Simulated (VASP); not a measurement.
# KCdCl₃ (strained cubic perovskite): one PBE single-point calculation in two programs

```
K Cd Cl
1.0
     5.19091    0.12977    0.00000
     0.12977    5.19091    0.00000
     0.00000    0.00000    5.19091
K Cd Cl
1 1 3
Direct
  0.00000 0.00000 0.00000
  0.50000 0.50000 0.50000
  0.50000 0.50000 0.00000
  0.50000 0.00000 0.50000
  0.00000 0.50000 0.50000
```

Each program uses its own PAW datasets. VASP's cell holds 42 valence electrons and the unnamed code's 50. The unnamed code's stress includes a Pulay correction; VASP's doesn't.

Cutoffs: 520 eV in VASP, 420 eV in the unnamed code. k meshes: 6×6×6 and 6×6×6.

```
                              VASP  unnamed
gap between bands v and c  1.82 eV  1.82 eV
         least direct gap  2.45 eV  2.46 eV
                 pressure  1.4 GPa  1.2 GPa
```

Band v is the last that the valence electrons fill when counted band by band, and c is the next. Levels in eV from the top of v, the unnamed code:

```
point    v−1      v     c   c+1
    Γ  -0.77  -0.64  1.82  4.98
    X  -0.86  -0.85  4.47  6.71
    M  -0.33  -0.01  6.27  7.12
    R  -0.04   0.00  6.02  6.15
```

VASP:

| point | v−1 | v | c | c+1 |
| --- | --- | --- | --- | --- |
| Γ | -0.76 | -0.64 | 1.82 | 4.98 |
| X | -0.86 | -0.85 | 4.47 | 6.71 |
| M | -0.34 | -0.01 | 6.27 | 7.14 |
| R | -0.04 | 0.00 | 6.03 | 6.17 |

Cost: the PBE single point behind this (5 atoms in its input) took 3.5 min of wall time on one MPI rank of Intel Xeon Platinum 8488C. Launch command: `mpirun -np 1 vasp_std`. The host was shared with other jobs.
